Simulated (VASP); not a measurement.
# YS (Fm-3m) in VASP: further runs, part 2 of 2

VASP 6.6.1. Earlier steps stand in the parts before.

### Step 3. Relaxation of cell and atoms, r2SCAN, target pressure 15 GPa, at which the enthalpy is minimised

Contents of POSCAR:

```
YS
1.0
    0.0000000000      2.7450000000      2.7450000000
    2.7450000000      0.0000000000      2.7450000000
    2.7450000000      2.7450000000      0.0000000000
Y S
1 1
Direct
    0.0000000000      0.0000000000      0.0000000000
    0.5000000000      0.5000000000      0.5000000000
```

Contents of INCAR.step1:

```
PREC     = Accurate       # precision mode
ENCUT    = 600            # plane-wave cutoff, eV
ISMEAR   = 0              # smearing method
SIGMA    = 0.05           # smearing width, eV
LREAL    = F              # projectors in reciprocal space
LASPH    = T              # aspherical terms in the spheres
NELM     = 80             # most SCF steps
GGA      = PE             # functional
ALGO     = Normal         # electronic algorithm
EDIFF    = 1E-4           # SCF threshold, eV
LWAVE    = T              # write WAVECAR
LCHARG   = F              # write CHGCAR
```

Contents of INCAR.step2:

```
PREC     = Accurate       # precision mode
ENCUT    = 600            # plane-wave cutoff, eV
EDIFF    = 1E-6           # SCF threshold, eV
ISMEAR   = 0              # smearing method
SIGMA    = 0.05           # smearing width, eV
LREAL    = F              # projectors in reciprocal space
LASPH    = T              # aspherical terms in the spheres
NELM     = 80             # most SCF steps
ALGO     = Normal         # electronic algorithm
ISIF     = 3              # what is computed and relaxed
LWAVE    = F              # write WAVECAR
LCHARG   = F              # write CHGCAR
METAGGA  = R2SCAN         # meta-GGA
LMIXTAU  = T            
IBRION   = 2              # ionic algorithm
NSW      = 80             # ionic steps
EDIFFG   = -0.02          # ionic threshold
PSTRESS  = 150.0        
ISTART   = 1
```

Contents of KPOINTS:

```
regular mesh
0
Gamma
  7 7 7
```

Potentials or basis: VASP PAW PBE potentials, release 64 (Y_sv, S).

Started as:

```console
cat potpaw_PBE.64/Y_sv/POTCAR potpaw_PBE.64/S/POTCAR > POTCAR
cp INCAR.step1 INCAR
mpirun -np 1 vasp_std > vasp.out
cp INCAR.step2 INCAR
mpirun -np 1 vasp_std > vasp.out
```

Run time: 1.9 min. Hardware: 1 thread of Intel Xeon Platinum 8488C (Sapphire Rapids), shared host; peak memory 0.22 GiB.

The run converged. Its results:

```
Free energy                                                : -32.6286 eV
Relaxed volume                                             : 18.77 Å³/atom
Relaxed cell                                               : a = 3.758 Å, b = 3.758 Å, c = 3.758 Å, α = 60.00°, β = 60.00°, γ = 60.00°
Space group after relaxing (to 0.1 Å)                      : Fm-3m (No. 225)
Energy change on relaxing (the run minimises the enthalpy) : +95.0 meV/atom
Ionic steps                                                : 4
Pressure after relaxing                                    : 14.9 GPa
Band gap on the k mesh                                     : zero (an odd number of electrons rules out a gap without spin polarisation)
```

The path:
| step | energy change (eV) | largest force (eV/Å) | pressure (GPa) | volume (Å³) |
| --- | --- | --- | --- | --- |
| 1 | 0.0000 | 0.0000 | 2.09 | 41.37 |
| 2 | 1.1756 | 0.0000 | 47.85 | 32.17 |
| 3 | 0.1778 | 0.0000 | 14.34 | 37.66 |
| 4 | 0.1900 | 0.0000 | 14.92 | 37.53 |

Final structure:
```
Y S
1.0
     0.00000    2.65738    2.65738
     2.65738    0.00000    2.65738
     2.65738    2.65738    0.00000
Y S
1 1
Direct
  0.00000 0.00000 0.00000
  0.50000 0.50000 0.50000
```

Levels at points of the mesh, in eV from the Fermi level:
```tsv
k point	band 7	band 8	band 9	band 10	band 11	band 12
(0.00, 0.00, 0.00)	-4.06	-4.06	-0.46	-0.46	-0.46	0.52
```

Caveat: the cell is relaxed towards a set pressure, so the run minimises the enthalpy, not the energy; the PAW data sets were made with another functional, which shifts forces and pressure a little; an odd number of electrons without spin polarisation forces a metal; a magnetic or distorted state may lie lower.

### Step 4. Relaxation of cell and atoms, r2SCAN, target pressure 30 GPa, at which the enthalpy is minimised

POSCAR is that of step 3.

Contents of INCAR.step1:

```
SYSTEM = YS
PREC = Accurate
ENCUT = 600
ISMEAR = 0
SIGMA = 0.05
LREAL = .False.
LASPH = .True.
NELM = 60
GGA = PE
ALGO = Normal
EDIFF = 1E-4
LWAVE = .True.
LCHARG = .False.
```

Contents of INCAR.step2:

```
SYSTEM = YS
PREC = Accurate
ENCUT = 600
EDIFF = 1E-7
ISMEAR = 0
SIGMA = 0.05
LREAL = .False.
LASPH = .True.
NELM = 60
ALGO = Normal
ISIF = 3
LWAVE = .False.
LCHARG = .False.
METAGGA = R2SCAN
LMIXTAU = .True.
IBRION = 2
NSW = 80
EDIFFG = -0.02
PSTRESS = 300.0
ISTART = 1
```

Contents of KPOINTS:

```
regular mesh
0
Gamma
  7 7 7
  0 0 0
```

Started as:

```console
cat potpaw_PBE.64/Y_sv/POTCAR potpaw_PBE.64/S/POTCAR > POTCAR
cp INCAR.step1 INCAR
mpirun -np 1 vasp_std > vasp.out
cp INCAR.step2 INCAR
mpirun -np 1 vasp_std > vasp.out
```

It took 3.8 min on 1 thread of Intel Xeon Platinum 8488C (Sapphire Rapids), shared host; peak memory 0.23 GiB.

It converged, with:

```yaml
Free_energy: -32.2277 eV
Relaxed_volume: 17.30 Å³/atom
Relaxed_cell: a = 3.658 Å, b = 3.658 Å, c = 3.658 Å, α = 60.00°, β = 60.00°, γ = 60.00°
Space_group_after_relaxing_to_0.1_Å: Fm-3m (No. 225)
Energy_change_on_relaxing_the_run_minimises_the_enthalpy: +295.5 meV/atom
Ionic_steps: 5
Pressure_after_relaxing: 30.0 GPa
Band_gap_on_the_k_mesh: zero (an odd number of electrons rules out a gap without spin polarisation)
```

Step by step:
```tsv
step	energy change (eV)	largest force (eV/Å)	pressure (GPa)	volume (Å³)
1	0.0000	0.0000	2.03	41.37
2	7.1714	0.0000	200.92	23.30
3	0.4372	0.0000	24.62	35.51
4	0.5423	0.0000	28.35	34.87
5	0.5909	0.0000	29.98	34.61
```

Final structure:
```
Y S
1.0
     0.00000    2.58645    2.58645
     2.58645    0.00000    2.58645
     2.58645    2.58645    0.00000
Y S
1 1
Direct
  0.00000 0.00000 0.00000
  0.50000 0.50000 0.50000
```

Levels at points of the mesh, in eV from the Fermi level:
| k point | band 6 | band 7 | band 8 | band 9 | band 10 | band 11 | band 12 |
| --- | --- | --- | --- | --- | --- | --- | --- |
| (0.00, 0.00, 0.00) | -3.94 | -3.94 | -3.94 | -0.51 | -0.51 | -0.51 | 0.55 |

Caveat: the cell is relaxed towards a set pressure, so the run minimises the enthalpy, not the energy; the volume moved by over 15 % at a fixed basis, so the end points are rough; the PAW data sets were made with another functional, which shifts forces and pressure a little; an odd number of electrons without spin polarisation forces a metal; a magnetic or distorted state may lie lower.

### Step 5. Relaxation of cell and atoms, r2SCAN, target pressure 45 GPa, at which the enthalpy is minimised

POSCAR is that of step 4.

Contents of INCAR.step1:

```
PREC = Accurate ; ENCUT = 600
ISMEAR = 0 ; SIGMA = 0.05
LREAL = F ; LASPH = T
NELM = 60 ; GGA = PE
ALGO = Normal ; EDIFF = 1E-4
LWAVE = T ; LCHARG = F
```

Contents of INCAR.step2:

```
PREC = Accurate ; ENCUT = 600
EDIFF = 1E-6 ; ISMEAR = 0
SIGMA = 0.05 ; LREAL = F
LASPH = T ; NELM = 60
ALGO = Normal ; ISIF = 3
LWAVE = F ; LCHARG = F
METAGGA = R2SCAN ; LMIXTAU = T
IBRION = 2 ; NSW = 80
EDIFFG = -0.02 ; PSTRESS = 450.0
ISTART = 1
```

Contents of KPOINTS:

```
Automatic mesh
0
Gamma
  7 7 7
```

Started as:

```console
cat potpaw_PBE.64/Y_sv/POTCAR potpaw_PBE.64/S/POTCAR > POTCAR
cp INCAR.step1 INCAR
mpirun -np 1 vasp_std > vasp.out
cp INCAR.step2 INCAR
mpirun -np 1 vasp_std > vasp.out
```

It took 5 min on 1 thread of Intel Xeon Platinum 8488C (Sapphire Rapids), shared host; peak memory 0.25 GiB.

The run converged. Its results:

```yaml
Free_energy: -31.7364 eV
Relaxed_volume: 16.24 Å³/atom
Relaxed_cell: a = 3.582 Å, b = 3.582 Å, c = 3.582 Å, α = 60.00°, β = 60.00°, γ = 60.00°
Space_group_after_relaxing_to_0.1_Å: Fm-3m (No. 225)
Energy_change_on_relaxing_the_run_minimises_the_enthalpy: +541.1 meV/atom
Ionic_steps: 16
Pressure_after_relaxing: 45.2 GPa
Band_gap_on_the_k_mesh: zero (an odd number of electrons rules out a gap without spin polarisation)
```

The path:
```
step  energy change (eV)  largest force (eV/Å)  pressure (GPa)  volume (Å³)
   1              0.0000                0.0000            2.09        41.37
   2             23.0966                0.0000          588.12        16.27
   3              0.4873                0.0000           26.48        35.19
   4              0.8051                0.0000           36.82        33.58
   5              1.0897                0.0000           45.36        32.46
   6              1.0439                0.0000           44.02        32.63
   7              1.0459                0.0000           44.09        32.62
   8              1.0519                0.0000           44.29        32.60
   9              1.0519                0.0000           44.25        32.60
  10              1.0522                0.0000           44.25        32.60
  11              1.0527                0.0000           44.25        32.60
  12              1.0536                0.0000           44.26        32.59
  13              1.0555                0.0000           44.39        32.58
  14              1.0593                0.0000           44.50        32.57
  15              1.0669                0.0000           44.71        32.54
  16              1.0823                0.0000           45.18        32.49
```

Final structure:
```
CELL_PARAMETERS angstrom
0.00000 2.53261 2.53261
2.53261 0.00000 2.53261
2.53261 2.53261 0.00000
ATOMIC_POSITIONS crystal
Y 0.00000 0.00000 0.00000
S 0.50000 0.50000 0.50000
```

Levels at points of the mesh, in eV from the Fermi level:
```
           k point  band 5  band 6  band 7  band 8  band 9  band 10  band 11  band 12
(0.00, 0.00, 0.00)  -16.92   -3.80   -3.80   -3.80   -0.55    -0.55    -0.55     0.59
```

Caveat: the cell is relaxed towards a set pressure, so the run minimises the enthalpy, not the energy; the volume moved by over 15 % at a fixed basis, so the end points are rough; the PAW data sets were made with another functional, which shifts forces and pressure a little; an odd number of electrons without spin polarisation forces a metal; a magnetic or distorted state may lie lower.

### Step 6. Summary

| cell | gap on the mesh (eV) | pressure (GPa) |
| --- | --- | --- |
| relaxed | none | 0.0 |
| relaxed to 15 GPa | none | 14.9 |
| relaxed to 30 GPa | none | 30.0 |
| relaxed to 45 GPa | none | 45.2 |

Alike in all rows: task relaxation of cell and atoms; level r2SCAN; potentials or basis VASP PAW PBE potentials, release 64 (Y_sv, S); no spin polarisation; k mesh 7 × 7 × 7; cutoff (eV) 600; smearing gaussian 0.05 eV.

Caveats: the PAW data sets were made with another functional, which shifts forces and pressure a little; an odd number of electrons without spin polarisation forces a metal; a magnetic or distorted state may lie lower; the cell is relaxed towards a set pressure, so the run minimises the enthalpy, not the energy (at least some runs); the volume moved by over 15 % at a fixed basis, so the end points are rough (at least some runs).

Absolute energies hang on the potentials; compare differences alone.
